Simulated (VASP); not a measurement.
Method: r2SCAN meta-GGA, VASP's PBE PAW potentials (set 64) (plane waves; VASP).

VASP input:

POSCAR:
```
CdS
13.5198960
  0.1538943505  -0.2665528212   0.0000000000
  0.1538943505   0.2665528212   0.0000000000
  0.0000000000   0.0000000000   0.4999999936
Cd S
2 2
Cart
  0.1538943505  -0.0888511181   0.2500077222
  0.1538943505   0.0888511181   0.0000077254
  0.1538943505  -0.0888511181   0.4384922689
  0.1538943505   0.0888511181   0.1884922722
```

### KPOINTS
```
Automatic mesh
0
Gamma
6 6 4
0 0 0
```

**INCAR**
```
! general
SYSTEM =CdS
PREC   =Accurate
ENCUT  =480
LREAL  =.FALSE.
LASPH  =.TRUE.

! electronic loop
EDIFF  =1E-7
NELM   =100
ALGO   =Normal
LMAXMIX=4
LMIXTAU=.TRUE.

! smearing
ISMEAR =0
SIGMA  =0.05

! functional
METAGGA=R2SCAN

! ions
ISIF   =2

! output
LWAVE  =.FALSE.
LCHARG =.FALSE.
```

POTCAR, in this order: Cd S (PBE.64 set). Program: vasp_std.

What VASP printed:

### OUTCAR
```
 ion  position               nearest neighbor table
   1  0.667  0.333  0.500-   4 2.54   4 2.54   4 2.54   3 2.55
   2  0.333  0.667  0.000-   3 2.54   3 2.54   3 2.54   4 2.55
   3  0.667  0.333  0.877-   2 2.54   2 2.54   2 2.54   1 2.55
   4  0.333  0.667  0.377-   1 2.54   1 2.54   1 2.54   2 2.55
  LATTYP: Found a hexagonal cell.
 ALAT       =     4.1612710768
 C/A-ratio  =     1.6244911202
 Subroutine PRICEL returns:
 Original cell was already a primitive cell.
 Subroutine GETGRP returns: Found 12 space group operations
The static configuration has the point symmetry C_3v.
 The point group associated with its full space group is C_6v.
The dynamic configuration has the point symmetry C_3v.
 Subroutine INISYM returns: Found 12 space group operations
 Subroutine IBZKPT returns following result:
 Found     21 irreducible k-points:

 Following reciprocal coordinates:
            Coordinates               Weight
  0.000000  0.000000  0.000000      1.000000
  0.166667  0.000000  0.000000      6.000000
  0.333333  0.000000  0.000000      6.000000
  0.500000 -0.000000  0.000000      3.000000
  0.166667  0.166667  0.000000      6.000000
  0.333333  0.166667  0.000000     12.000000
  0.333333  0.333333  0.000000      2.000000
  0.000000  0.000000  0.250000      2.000000
  0.166667  0.000000  0.250000     12.000000
  0.333333  0.000000  0.250000     12.000000
  0.500000 -0.000000  0.250000      6.000000
  0.166667  0.166667  0.250000     12.000000
  0.333333  0.166667  0.250000     24.000000
  0.333333  0.333333  0.250000      4.000000
  0.000000  0.000000  0.500000      1.000000
  0.166667  0.000000  0.500000      6.000000
  0.333333  0.000000  0.500000      6.000000
  0.500000 -0.000000  0.500000      3.000000
  0.166667  0.166667  0.500000      6.000000
  0.333333  0.166667  0.500000     12.000000
  0.333333  0.333333  0.500000      2.000000
   k-points           NKPTS =     21   k-points in BZ     NKDIM =     21   number of bands    NBANDS=     22
   number of dos      NEDOS =    301   number of ions     NIONS =      4
   total plane-waves  NPLWV =  43200
   dimension x,y,z NGX =    30 NGY =   30 NGZ =   48
   dimension x,y,z NGXF=    60 NGYF=   60 NGZF=   96
   ions per type =               2   2
   PREC   = accura    normal or accurate (medium, high low for compatibility)
   ISTART =      0    job   : 0-new  1-cont  2-samecut
   ICHARG =      2    charge: 1-file 2-atom 10-const
   ISPIN  =      1    spin polarized calculation?
   LNONCOLLINEAR =      F non collinear calculations
   LSORBIT =      F    spin-orbit coupling
   INIWAV =      1    electr: 0-lowe 1-rand  2-diag
   ENCUT  =  480.0 eV  35.28 Ry    5.94 a.u.   7.43  7.43 12.08*2*pi/ulx,y,z
   NELM   =    100;   NELMIN=  2; NELMDL= -5     # of ELM steps
   EDIFF  = 0.1E-06   stopping-criterion for ELM
   LREAL  =      F    real-space projection
   NLSPLINE    = F    spline interpolate recip. space projectors
   LMAXMIX     =    4 max onsite mixed and CHGCAR
   VOSKOWN=      0    Vosko Wilk Nusair interpolation
   EDIFFG = 0.1E-05   stopping-criterion for IOM
   NSW    =      0    number of steps for IOM
   NBLOCK =      1;   KBLOCK =      1    inner block; outer block
   IBRION =     -1    ionic relax: 0-MD 1-quasi-New 2-CG
   NFREE  =      0    steps in history (QN), initial steepest desc. (CG)
   ISIF   =      2    stress and relaxation
   ISYM   =      2    0-nonsym 1-usesym 2-fastsym
   TEIN   =    0.0    initial temperature
   TEBEG  =    0.0;   TEEND  =   0.0 temperature during run
   SMASS  =  -3.00    Nose mass-parameter (am)
   PSTRESS=    0.0 pullay stress
   NELECT =      36.0000    total number of electrons
   EFERMI =   0.00;   METHOD = LEGACY
   ISMEAR =     0;   SIGMA  =   0.05  broadening in eV -4-tet -1-fermi 0-gaus
...
```

### OSZICAR
```
       N       E                     dE             d eps       ncg     rms          rms(c)
DAV:   1     0.189276117670E+03    0.18928E+03   -0.17355E+04   924   0.144E+03
DAV:   2    -0.561070014548E+02   -0.24538E+03   -0.24039E+03  1050   0.357E+02
DAV:   3    -0.696051735701E+02   -0.13498E+02   -0.13456E+02  1110   0.849E+01
DAV:   4    -0.697456750836E+02   -0.14050E+00   -0.14045E+00  1068   0.875E+00
DAV:   5    -0.697481064762E+02   -0.24314E-02   -0.24312E-02  1128   0.108E+00    0.110E+01
DAV:   6    -0.626719627954E+02    0.70761E+01   -0.73680E+00  1044   0.379E+01    0.120E+01
DAV:   7    -0.603366882592E+02    0.23353E+01   -0.88491E-01   960   0.970E+00    0.874E+00
DAV:   8    -0.615450423308E+02   -0.12084E+01   -0.70855E-01   924   0.880E+00    0.116E+00
DAV:   9    -0.584061291108E+02    0.31389E+01   -0.13610E+00   936   0.838E+00    0.107E+00
DAV:  10    -0.588925660075E+02   -0.48644E+00   -0.17302E-01   930   0.317E+00    0.745E-01
DAV:  11    -0.588909035486E+02    0.16625E-02   -0.18593E-03  1158   0.299E-01    0.718E-01
DAV:  12    -0.588867453499E+02    0.41582E-02   -0.26054E-04   966   0.172E-01    0.756E-01
DAV:  13    -0.587981108646E+02    0.88634E-01   -0.21996E-03   960   0.498E-01    0.668E-01
DAV:  14    -0.589898912408E+02   -0.19178E+00   -0.47852E-02  1068   0.217E+00    0.272E+00
DAV:  15    -0.594117790782E+02   -0.42189E+00   -0.11745E+00   990   0.688E+00    0.416E+00
DAV:  16    -0.593838054640E+02    0.27974E-01   -0.83852E-02   948   0.251E+00    0.370E+00
DAV:  17    -0.593890254904E+02   -0.52200E-02   -0.26298E-02   948   0.142E+00    0.202E+00
DAV:  18    -0.593767166030E+02    0.12309E-01   -0.69003E-02   990   0.187E+00    0.260E-01
DAV:  19    -0.593791060501E+02   -0.23894E-02   -0.22401E-02   966   0.136E+00    0.935E-01
DAV:  20    -0.593804454613E+02   -0.13394E-02   -0.14074E-03   972   0.313E-01    0.884E-01
DAV:  21    -0.593799896954E+02    0.45577E-03   -0.18957E-03   932   0.333E-01    0.604E-01
DAV:  22    -0.593797125401E+02    0.27716E-03   -0.15475E-03   966   0.299E-01    0.298E-01
DAV:  23    -0.593798264111E+02   -0.11387E-03   -0.28424E-04  1014   0.142E-01    0.207E-01
DAV:  24    -0.593797604773E+02    0.65934E-04   -0.24064E-05  1050   0.382E-02    0.167E-01
DAV:  25    -0.593797917730E+02   -0.31296E-04   -0.30948E-04   972   0.121E-01    0.759E-02
DAV:  26    -0.593798487148E+02   -0.56942E-04   -0.52835E-05  1074   0.474E-02    0.750E-02
DAV:  27    -0.593798566323E+02   -0.79175E-05   -0.91084E-07  1042   0.772E-03    0.689E-02
DAV:  28    -0.593798625161E+02   -0.58838E-05   -0.93261E-07   930   0.929E-03    0.548E-02
DAV:  29    -0.593798830091E+02   -0.20493E-04   -0.13227E-05   948   0.328E-02    0.111E-02
DAV:  30    -0.593798855071E+02   -0.24980E-05   -0.14338E-06  1002   0.111E-02    0.740E-03
DAV:  31    -0.593798916051E+02   -0.60979E-05   -0.68334E-06   942   0.175E-02    0.683E-03
DAV:  32    -0.593798927218E+02   -0.11167E-05   -0.48239E-07  1002   0.630E-03    0.332E-03
DAV:  33    -0.593798920725E+02    0.64921E-06   -0.27754E-07   780   0.432E-03    0.138E-03
DAV:  34    -0.593798926900E+02   -0.61745E-06   -0.73110E-08   618   0.256E-03    0.101E-03
DAV:  35    -0.593798924710E+02    0.21899E-06   -0.91971E-09   492   0.888E-04    0.121E-03
DAV:  36    -0.593798925230E+02   -0.52002E-07   -0.10642E-08   498   0.847E-04
   1 F= -.59379893E+02 E0= -.59379893E+02  d E =-.683982E-14
```

**OUTCAR**
```
------------------------ aborting loop because EDIFF is reached ----------------------------------------
  FORCE on cell =-STRESS in cart. coord.  units (eV):
  Direction    XX          YY          ZZ          XY          YZ          ZX
  --------------------------------------------------------------------------------------
  Total        0.2623555      0.2623555      0.2681496      0.0000000      0.0000000     -0.0000000
  in kB        4.1464345      4.1464341      4.2380081      0.0000000      0.0000000     -0.0000000
  external PRESSURE =       4.1769589 kB  Pullay stress =       0.0000000 kB
  volume of cell :      101.37
      direct lattice vectors                 reciprocal lattice vectors
     2.080635614 -3.603766421  0.000000000     0.240311180 -0.138743731  0.000000000
     2.080635614  3.603766421  0.000000000     0.240311180  0.138743731  0.000000000
     0.000000000  0.000000000  6.759947913     0.000000000  0.000000000  0.147930134
  FREE ENERGIE OF THE ION-ELECTRON SYSTEM (eV)
  ---------------------------------------------------
  free  energy   TOTEN  =       -59.3798925230 eV

  energy  without entropy=      -59.3798925230  energy(sigma->0) =      -59.37989252
```
(Selected blocks of OUTCAR.)

**OUTCAR**
```
 val. band max:        0.8652760909   @ k =   0.0000   0.0000   0.0000

 cond. band min:       2.4979157827   @ k =   0.0000   0.0000   0.0000


 Fermi energy:         1.1141216873

 k-point     1 :       0.0000    0.0000    0.0000
  band No.  band energies     occupation
      1     -11.8783      2.00000
      2     -11.4621      2.00000
      3      -7.0037      2.00000
      4      -6.9986      2.00000
      5      -6.9986      2.00000
      6      -6.9117      2.00000
      7      -6.9117      2.00000
      8      -6.5724      2.00000
      9      -6.5724      2.00000
     10      -6.4855      2.00000
     11      -6.4855      2.00000
     12      -6.1494      2.00000
     13      -3.4461      2.00000
     14       0.1183      2.00000
     15       0.1183      2.00000
     16       0.8273      2.00000
     17       0.8653      2.00000
     18       0.8653      2.00000
     19       2.4979      0.00000
     20       4.0879      0.00000
     21       7.8533      0.00000
     22       7.8533      0.00000

 k-point     2 :       0.1667    0.0000    0.0000
  band No.  band energies     occupation
      1     -11.7868      2.00000
      2     -11.4228      2.00000
      3      -6.9728      2.00000
      4      -6.9608      2.00000
      5      -6.9207      2.00000
      6      -6.8622      2.00000
      7      -6.8578      2.00000
      8      -6.5918      2.00000
      9      -6.5705      2.00000
     10      -6.5196      2.00000
     11      -6.4775      2.00000
     12      -6.0891      2.00000
     13      -3.2585      2.00000
     14      -0.8315      2.00000
     15      -0.2792      2.00000
     16      -0.1968      2.00000
     17       0.6301      2.00000
     18       0.6789      2.00000
     19       3.5987      0.00000
     20       4.9443      0.00000
     21       7.0647      0.00000
     22       8.1581      0.00000

 k-point     3 :       0.3333    0.0000    0.0000
  band No.  band energies     occupation
      1     -11.5893      2.00000
...
```

The compound is CdS in the wurtzite structure. It was relaxed first.
